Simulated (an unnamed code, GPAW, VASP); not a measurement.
Cu₃Sn (Pmmn, 8 atoms in the cell) computed with different codes at matched settings

Self-consistent single point.

```xyz
8
Lattice="4.3237 0.0000 0.0000 0.0000 5.4325 0.0000 0.0000 0.0000 4.7646" Properties=species:S:1:pos:R:3 pbc="T T T"
Cu     2.1618     0.0000     1.4341
Cu     0.0000     2.7163     3.3304
Cu     0.0000     4.0772     0.7424
Cu     0.0000     1.3553     0.7424
Cu     2.1618     4.0716     4.0222
Cu     2.1618     1.3610     4.0222
Sn     2.1618     2.7163     1.6256
Sn     0.0000     0.0000     3.1390
```

All programs got the same cell, k-point mesh and kind of occupations (in the unnamed code's words: kpoints.mp_grid.grid = 4 3 4; scf.occupations.method = fermi_dirac; scf.occupations.width = 0.1 eV); potentials, basis and cutoffs are each program's usual ones.

| code | model | pressure (GPa) | largest force (eV/Å) | cutoff |
|---|---|---|---|---|
| GPAW | PBEsol, GPAW PAW datasets PBEsol (made by gpaw-setup) | -1.49 | 0.057 | 800 eV |
| unnamed code | PBEsol, PAW files made with PBE | -1.86 | 0.060 | default |
| VASP | PBEsol, VASP's PBE PAW potentials (set 64) | -3.32 | 0.061 | 300 eV |

Size of the force on each atom (eV/Å): Sizes of forces hide their directions.

| code | Cu1 | Cu2 | Cu3 | Cu4 | Cu5 | Cu6 | Sn7 | Sn8 |
|---|---|---|---|---|---|---|---|---|
| GPAW | 0.009 | 0.009 | 0.057 | 0.057 | 0.057 | 0.057 | 0.005 | 0.005 |
| unnamed code | 0.034 | 0.034 | 0.060 | 0.060 | 0.060 | 0.060 | 0.003 | 0.003 |
| VASP | 0.025 | 0.025 | 0.061 | 0.061 | 0.061 | 0.061 | 0.001 | 0.001 |

The spread over the programs that give each value: pressure within 1.83 GPa; largest force within 0.004 eV/Å.

The starting cell comes from a database of computed structures (which also holds hypothetical and non-ambient phases and stackings), without a prior relaxation at this level. On the unnamed code's run: Spin polarisation is off. Without a gap this mesh is coarse (it stands for a supercell whose shortest vector is 16 Å).

Q: Why do the programs differ, and what cannot be compared?

A: Differences of this kind can come from the potentials, where these differ, and from what each basis and cutoff leave unconverged. The valence holds different numbers of electrons (GPAW 94, the unnamed code 142, VASP 94). The zero of total energies and Fermi levels follows the potentials and each program's conventions, so they are not compared here. The unnamed code's pressure is given at a fixed set of plane waves, as the other plane-wave codes print theirs; with its correction for the finite basis it is -1.78 GPa. In the pressure, VASP (by 1.45) lies more than 1 GPa from the median of the plane-wave programs.

The shared mesh is coarse (it stands for a supercell whose shortest vector is 16 Å), so the values are not converged in it.

VASP's run is marked for a possible Pulay error in its stress at this cutoff; no cutoff test was made.

Left out of this page: Quantum ESPRESSO, Elk and FLEUR (not drawn, or without a comparable value); ABINIT (stopped by limits of time or memory); CP2K (unsound by tests on forces, stress, charge or solver warnings).

Keys are those of the unnamed code.
